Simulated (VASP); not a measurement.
# SrTiO3 in VASP: how settings move the PBE single point

Aim: see what changed inputs do to the PBE single point of SrTiO3 (cubic perovskite), under +1.0 % biaxial strain in x and y, free along z.

The runs shown are made with VASP 6.6.1. PAW datasets, plane waves. No spin polarisation (in the reference) and no zero-point or thermal motion.

## Step 1: The cell

The cell comes from an earlier relaxation with r2SCAN in another program, then strained, with the atoms relaxed again. Some of the altered inputs switch spin polarisation on.

The symmetry is P4/mmm (No. 123, tetragonal); a = 3.946 Å, c = 3.884 Å in the conventional setting, 12.09 Å³ an atom. Around Sr lie 12 O at 2.77–2.79 Å; around Ti lie 6 O at 1.94–1.97 Å; around O lie 2 Ti at 1.94 Å and 4 Sr at 2.79 Å; around O lie 2 Ti at 1.97 Å and 4 Sr at 2.77 Å.

As a file:

```cif
data_structure
_symmetry_space_group_name_H-M 'P 1'
_symmetry_Int_Tables_number 1
_cell_length_a 3.9459
_cell_length_b 3.9459
_cell_length_c 3.8839
_cell_angle_alpha 90.000
_cell_angle_beta 90.000
_cell_angle_gamma 90.000
_cell_volume 60.47
loop_
_atom_site_label
_atom_site_type_symbol
_atom_site_fract_x
_atom_site_fract_y
_atom_site_fract_z
_atom_site_occupancy
Sr1 Sr 0.00000 0.00000 0.00000 1
Ti1 Ti 0.50000 0.50000 0.50000 1
O1 O 0.50000 0.50000 0.00000 1
O2 O 0.50000 0.00000 0.50000 1
O3 O 0.00000 0.50000 0.50000 1
```

## Step 2: Reference

INCAR

```
ENCUT = 520.000000
SIGMA = 0.020000
EDIFF = 1.00e-07
GGA = PE
PREC = Accurate
IBRION = -1
ISIF = 2
ISMEAR = -1
NBANDS = 28
NELM = 120
NSW = 0
LASPH = .TRUE.
LCHARG = .TRUE.
LELF = .TRUE.
LWAVE = .FALSE.
LREAL = .FALSE.
```

KPOINTS

```
KPOINTS created by Atomic Simulation Environment
0
Gamma
6 6 6
0 0 0
```

POSCAR

```
Sr Ti O
 1.0000000000000000
     3.9459200166000001    0.0000000000000000    0.0000000000000000
     0.0000000000000000    3.9459200166000001    0.0000000000000000
     0.0000000000000000    0.0000000000000000    3.8839062165999998
 Sr  Ti  O
   1   1   3
Cartesian
  0.0000000000000000  0.0000000000000000  0.0000000000000000
  1.9729600083000001  1.9729600083000001  1.9419531082999999
  1.9729600083000001  1.9729600083000001  0.0000000000000000
  1.9729600083000001  0.0000000000000000  1.9419531082999999
  0.0000000000000000  1.9729600083000001  1.9419531082999999
```

A file KPOINTS_OPT adds named points for the levels; it doesn't enter the self-consistent loop.

Potentials: the recommended PBE PAW datasets, 40 valence electrons.

Command:

```console
$ mpirun -np 1 vasp_std
```

The closing lines of the self-consistent loop in OSZICAR:

```text
DAV:  17    -0.400901593105E+02    0.69489E-06   -0.62253E-06  2684   0.264E-02    0.234E-03
DAV:  18    -0.400901594931E+02   -0.18257E-06   -0.49566E-07  2836   0.487E-03    0.163E-03
DAV:  19    -0.400901594121E+02    0.81039E-07   -0.43714E-08  1480   0.243E-03
   1 F= -.40090159E+02 E0= -.40090159E+02  d E =-.416812E-12
```

Wall time 88 s (1 MPI rank of Intel Xeon Platinum 8488C, shared host); peak memory 0.25 GiB.

It gives: energy (σ→0) -40.0902 eV, pressure 2.19 GPa, gap on the mesh 1.80 eV.

## Step 3: Altered input 1

INCAR

```
ENCUT = 520.000000
SIGMA = 0.020000
EDIFF = 1.00e-07
GGA = PE
IBRION = -1
ISIF = 2
ISMEAR = -1
NBANDS = 28
NSW = 0
LASPH = .TRUE.
LCHARG = .FALSE.
LWAVE = .FALSE.
LREAL = .FALSE.
PREC = High
NELECT = 39.98
NELM = 99
```

KPOINTS is that of step 2.

POSCAR is that of step 2.

Command:

```console
$ mpirun -np 1 vasp_std
```

Printed to the terminal (iteration lines stand in OSZICAR):

```text
POSCAR found type information on POSCAR SrTiO
 POSCAR found :  3 types and       5 ions
 LDA part: xc-table for (Slater+PW92), standard interpolation
 POSCAR, INCAR and KPOINTS ok, starting setup
 FFT: planning ... GRIDC
 FFT: planning ... GRID_SOFT
 FFT: planning ... GRID
 WAVECAR not read
 entering main loop
 the old and the new charge density differ
    0.261E+01
```

OSZICAR:

```text
N       E                     dE             d eps       ncg     rms          rms(c)
DAV:   1     0.432300610255E+03    0.43230E+03   -0.20494E+04  2240   0.154E+03
DAV:   2    -0.317944623936E+01   -0.43548E+03   -0.41473E+03  2472   0.439E+02
DAV:   3    -0.480042297390E+02   -0.44825E+02   -0.44385E+02  3084   0.136E+02
DAV:   4    -0.503957337049E+02   -0.23915E+01   -0.23859E+01  3392   0.265E+01
DAV:   5    -0.504635804772E+02   -0.67847E-01   -0.67833E-01  3056   0.382E+00    0.261E+01
DAV:   6    -0.402261762990E+02    0.10237E+02   -0.52649E+01  3148   0.639E+01    0.142E+01
DAV:   7    -0.402559239783E+02   -0.29748E-01   -0.79529E+00  2932   0.210E+01    0.106E+01
DAV:   8    -0.402208140517E+02    0.35110E-01   -0.13390E+00  2752   0.118E+01    0.297E+00
DAV:   9    -0.401850150027E+02    0.35799E-01   -0.30233E-01  2900   0.473E+00    0.121E+00
DAV:  10    -0.401769885453E+02    0.80265E-02   -0.95690E-02  2796   0.217E+00    0.688E-01
DAV:  11    -0.401716519280E+02    0.53366E-02   -0.19998E-02  3592   0.133E+00    0.160E-01
DAV:  12    -0.401716437719E+02    0.81561E-05   -0.11724E-03  2656   0.293E-01    0.133E-01
DAV:  13    -0.401716457346E+02   -0.19627E-05   -0.19109E-04  3484   0.153E-01    0.774E-02
DAV:  14    -0.401716013734E+02    0.44361E-04   -0.49028E-04  2520   0.131E-01    0.340E-02
DAV:  15    -0.401715986011E+02    0.27723E-05   -0.41557E-05  2868   0.539E-02    0.107E-02
DAV:  16    -0.401715992338E+02   -0.63265E-06   -0.19356E-06  2876   0.984E-03    0.125E-02
DAV:  17    -0.401715988377E+02    0.39612E-06   -0.29373E-06  2744   0.170E-02    0.282E-03
DAV:  18    -0.401715988348E+02    0.29063E-08   -0.61368E-07  2608   0.812E-03
   1 F= -.40171599E+02 E0= -.40171135E+02  d E =-.928334E-03
```

Parts of OUTCAR:

```text
k-points           NKPTS =     40   k-points in BZ     NKDIM =     40   number of bands    NBANDS=     28

   NELECT =      39.9800    total number of electrons

   dimension x,y,z NGX =    30 NGY =   30 NGZ =   30
   dimension x,y,z NGXF=    42 NGYF=   42 NGZF=   42

  energy-cutoff  :      520.00
  volume of cell :       60.47
      direct lattice vectors                 reciprocal lattice vectors
     3.945920017  0.000000000  0.000000000     0.253426323  0.000000000  0.000000000
     0.000000000  3.945920017  0.000000000     0.000000000  0.253426323  0.000000000
     0.000000000  0.000000000  3.883906217     0.000000000  0.000000000  0.257472746

 k-points in reciprocal lattice and weights: KPOINTS created by Atomic Simulation Env
   0.00000000  0.00000000  0.00000000       0.005
   0.16666667  0.00000000  0.00000000       0.019
   0.33333333  0.00000000  0.00000000       0.019
   0.50000000  0.00000000  0.00000000       0.009
   0.16666667  0.16666667  0.00000000       0.019
   0.33333333  0.16666667  0.00000000       0.037
   0.50000000  0.16666667  0.00000000       0.019
   0.33333333  0.33333333  0.00000000       0.019
[... 32 more k-points ...]

 E-fermi :   4.0394

 k-point     1 :       0.0000    0.0000    0.0000
  band No.  band energies     occupation
      1     -52.4952      2.00000
      2     -28.7835      2.00000
      3     -28.7405      2.00000
      4     -28.7275      2.00000
      5     -28.7275      2.00000
      6     -13.3482      2.00000
      7     -12.4083      2.00000
      8     -12.3363      2.00000
      9     -10.7782      2.00000
     10     -10.7782      2.00000
     11     -10.7563      2.00000
     12       1.1934      2.00000
     13       1.1934      2.00000
     14       1.2732      2.00000
     15       2.8668      2.00000
     16       2.8668      2.00000
     17       2.9239      2.00000
     18       3.6607      2.00000
     19       3.6607      2.00000
     20       3.6710      2.00000
     21       5.8457      0.00000
     22       5.8720      0.00000
     23       5.8720      0.00000
     24       8.1679      0.00000
     25       8.2882      0.00000
     26       9.3676      0.00000
     27       9.5070      0.00000
     28      10.1273      0.00000

[... the tables of k-points 2 to 40 left out ...]

  Total        0.2055160      0.2055160      1.5937093      0.0000000      0.0000000      0.0000000
  in kB        5.4449130      5.4449130     42.2235161      0.0000000      0.0000000      0.0000000
  external PRESSURE =      17.7044474 kB  Pullay stress =       0.0000000 kB

 POSITION                                       TOTAL-FORCE (eV/Angst)
 -----------------------------------------------------------------------------------
      0.00000      0.00000      0.00000         0.000000      0.000000      0.000000
      1.97296      1.97296      1.94195         0.000000      0.000000      0.000000
      1.97296      1.97296      0.00000         0.000000      0.000000      0.000000
      1.97296      0.00000      1.94195         0.000000      0.000000      0.000000
      0.00000      1.97296      1.94195         0.000000      0.000000      0.000000
 -----------------------------------------------------------------------------------
    total drift:                                0.000000     -0.000000     -0.000000

  FREE ENERGIE OF THE ION-ELECTRON SYSTEM (eV)
  ---------------------------------------------------
  free  energy   TOTEN  =       -40.1715988348 eV

  energy  without entropy=      -40.1706705011  energy(sigma->0) =      -40.17113467
```

Wall time 72 s (1 MPI rank of Intel Xeon Platinum 8488C, shared host); peak memory 0.18 GiB.

Changed: PREC = High, NELECT = 39.98, NELM = 99. The run ends normally. Its total energy is on another scale than the reference's; the pressure goes from 2.2 to 1.8 GPa. The pressure of a charged cell depends on the background and is no physical response. The cell is charged, with a uniform background to balance it.

## Step 4: Altered input 2

INCAR

```
ENCUT = 520.000000
SIGMA = 0.020000
EDIFF = 1.00e-07
GGA = PE
PREC = Accurate
IBRION = -1
ISIF = 2
ISMEAR = -1
NBANDS = 28
NSW = 0
LASPH = .TRUE.
LCHARG = .FALSE.
LWAVE = .FALSE.
LREAL = .FALSE.
ISPIN = 2
MAGMOM = -3 -3 -3 3 -3
NELM = 69
```

KPOINTS is that of step 2.

POSCAR is that of step 2.

Command:

```console
$ mpirun -np 1 vasp_std
```

Printed to the terminal (iteration lines stand in OSZICAR):

```text
POSCAR found type information on POSCAR SrTiO
 POSCAR found :  3 types and       5 ions
 LDA part: xc-table for (Slater+PW92), standard interpolation
 POSCAR, INCAR and KPOINTS ok, starting setup
 FFT: planning ... GRIDC
 FFT: planning ... GRID_SOFT
 FFT: planning ... GRID
 WAVECAR not read
 entering main loop
```

OSZICAR:

```text
N       E                     dE             d eps       ncg     rms          rms(c)
DAV:   1     0.443865464481E+03    0.44387E+03   -0.20986E+04  7168   0.157E+03
DAV:   2     0.118546788516E+02   -0.43201E+03   -0.41118E+03  7988   0.439E+02
DAV:   3    -0.343333432184E+02   -0.46188E+02   -0.45742E+02  9996   0.138E+02
DAV:   4    -0.365474121121E+02   -0.22141E+01   -0.22088E+01 10788   0.261E+01
DAV:   5    -0.366009362903E+02   -0.53524E-01   -0.53509E-01  9812   0.355E+00    0.441E+01
DAV:   6    -0.390790922753E+02   -0.24782E+01   -0.50921E+01  9964   0.650E+01    0.163E+01
DAV:   7    -0.401025726018E+02   -0.10235E+01   -0.78436E+00  8952   0.192E+01    0.105E+01
DAV:   8    -0.400767620589E+02    0.25811E-01   -0.75656E-01  9184   0.811E+00    0.454E+00
DAV:   9    -0.400871910687E+02   -0.10429E-01   -0.19187E-01  8788   0.325E+00    0.991E-01
DAV:  10    -0.400907389239E+02   -0.35479E-02   -0.28736E-02  9184   0.122E+00    0.571E-01
DAV:  11    -0.400902330203E+02    0.50590E-03   -0.17611E-02  8920   0.158E+00    0.333E-01
DAV:  12    -0.400901469606E+02    0.86060E-04   -0.20859E-03  9172   0.499E-01    0.948E-02
DAV:  13    -0.400901499622E+02   -0.30016E-05   -0.17664E-04 10252   0.103E-01    0.564E-02
DAV:  14    -0.400901565482E+02   -0.65860E-05   -0.21487E-04  9604   0.158E-01    0.217E-02
DAV:  15    -0.400901589162E+02   -0.23680E-05   -0.27244E-05  9548   0.349E-02    0.116E-02
DAV:  16    -0.400901591251E+02   -0.20897E-06   -0.31809E-06  8724   0.144E-02    0.617E-03
DAV:  17    -0.400901593647E+02   -0.23953E-06   -0.12111E-06  8976   0.132E-02    0.297E-03
DAV:  18    -0.400901593347E+02    0.29983E-07   -0.37757E-07  7984   0.689E-03
   1 F= -.40090159E+02 E0= -.40090159E+02  d E =-.415693E-12  mag=     0.0000
```

From OUTCAR:

```text
k-points           NKPTS =     64   k-points in BZ     NKDIM =     64   number of bands    NBANDS=     28

   NELECT =      40.0000    total number of electrons

   dimension x,y,z NGX =    30 NGY =   30 NGZ =   30
   dimension x,y,z NGXF=    60 NGYF=   60 NGZF=   60

  energy-cutoff  :      520.00
  volume of cell :       60.47
      direct lattice vectors                 reciprocal lattice vectors
     3.945920017  0.000000000  0.000000000     0.253426323  0.000000000  0.000000000
     0.000000000  3.945920017  0.000000000     0.000000000  0.253426323  0.000000000
     0.000000000  0.000000000  3.883906217     0.000000000  0.000000000  0.257472746

 k-points in reciprocal lattice and weights: KPOINTS created by Atomic Simulation Env
   0.00000000  0.00000000  0.00000000       0.005
   0.16666667  0.00000000  0.00000000       0.009
   0.00000000  0.16666667  0.00000000       0.009
   0.33333333  0.00000000  0.00000000       0.009
   0.00000000  0.33333333  0.00000000       0.009
   0.50000000  0.00000000  0.00000000       0.005
   0.00000000  0.50000000  0.00000000       0.005
   0.16666667  0.16666667  0.00000000       0.019
[... 56 more k-points ...]

 E-fermi :   4.5401

 k-point     1 :       0.0000    0.0000    0.0000
  band No.  band energies     occupation
      1     -52.4882      1.00000
      2     -28.7979      1.00000
      3     -28.7327      1.00000
      4     -28.7211      1.00000
      5     -28.7211      1.00000
      6     -13.3375      1.00000
      7     -12.3942      1.00000
      8     -12.3271      1.00000
      9     -10.7914      1.00000
     10     -10.7914      1.00000
     11     -10.7703      1.00000
     12       1.2010      1.00000
     13       1.2010      1.00000
     14       1.2835      1.00000
     15       2.8781      1.00000
     16       2.8781      1.00000
     17       2.9338      1.00000
     18       3.6715      1.00000
     19       3.6715      1.00000
     20       3.6850      1.00000
     21       5.8484      0.00000
     22       5.8761      0.00000
     23       5.8761      0.00000
     24       8.1739      0.00000
     25       8.2955      0.00000
     26       9.3554      0.00000
     27       9.4972      0.00000
     28      10.1206      0.00000

[... the tables of k-points 2 to 64 left out ...]

  Total        0.3635790      0.3637808      1.7593786      0.0000000      0.0000000      0.0000000
  in kB        9.6326116      9.6379592     46.6127350      0.0000000      0.0000000      0.0000000
  external PRESSURE =      21.9611020 kB  Pullay stress =       0.0000000 kB

 POSITION                                       TOTAL-FORCE (eV/Angst)
 -----------------------------------------------------------------------------------
      0.00000      0.00000      0.00000         0.000000      0.000000      0.000000
      1.97296      1.97296      1.94195         0.000000      0.000000      0.000000
      1.97296      1.97296      0.00000         0.000000      0.000000      0.000000
      1.97296      0.00000      1.94195         0.000000      0.000000      0.000000
      0.00000      1.97296      1.94195         0.000000      0.000000      0.000000
 -----------------------------------------------------------------------------------
    total drift:                                0.000000      0.000000     -0.000000

  FREE ENERGIE OF THE ION-ELECTRON SYSTEM (eV)
  ---------------------------------------------------
  free  energy   TOTEN  =       -40.0901593347 eV

  energy  without entropy=      -40.0901593347  energy(sigma->0) =      -40.09015933
```

Run time: 3.6 min. Hardware: 1 MPI rank of Intel Xeon Platinum 8488C, shared host; peak memory 0.31 GiB.

Changed: ISPIN = 2, MAGMOM = -3 -3 -3 3 -3, NELM = 69. VASP runs to the end. Against the reference the energy moves by less than 0.1 meV/atom. The run starts with moments and ends with 0.00 μB a cell: no net moment is left.

(Continued in part 2 of 2.)
